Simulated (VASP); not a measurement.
TaRh3, 4 atoms in the cell. The cell holds a slab with vacuum, 4 atoms: a = 5.539 Å, b = 3.979 Å, c = 12.295 Å, α = 90.00°, β = 90.00°, γ = 90.62°. The cell was built by a generator and needn't be a form met in nature.

| Quantity | Value |
| --- | --- |
| Program | VASP 6.6.1 |
| Task | single point |
| Functional | PBE |
| Potentials or basis | VASP PAW PBE potentials, release 64 (Rh_pv, Ta_pv) |
| Cutoff | 520 eV |
| k mesh | 3 × 4 × 2 |
| Occupations | gaussian, width 0.1 eV |
| Spin | no spin polarisation |
| Dipole correction | no |
| Further INCAR settings | ALGO = Fast; EDIFF = 1e-07; NBANDS = 36; ISYM = 0 |

Potentials or basis: VASP PAW PBE potentials, release 64 (Rh_pv, Ta_pv).

Command:

```bash
$ cat potpaw_PBE.64/Rh_pv/POTCAR potpaw_PBE.64/Ta_pv/POTCAR > POTCAR
$ mpirun -np 1 vasp_std > vasp.out
```

Hardware: 1 thread of Intel(R) Xeon(R) 6975P-C (Granite Rapids) (shared host).

Task: How long does it take, and how much memory?

Result: It took 3.6 min on 1 thread of Intel(R) Xeon(R) 6975P-C (Granite Rapids), with other jobs on the host, peak memory 0.38 GiB. Counts: scf iterations 24, k points 14.
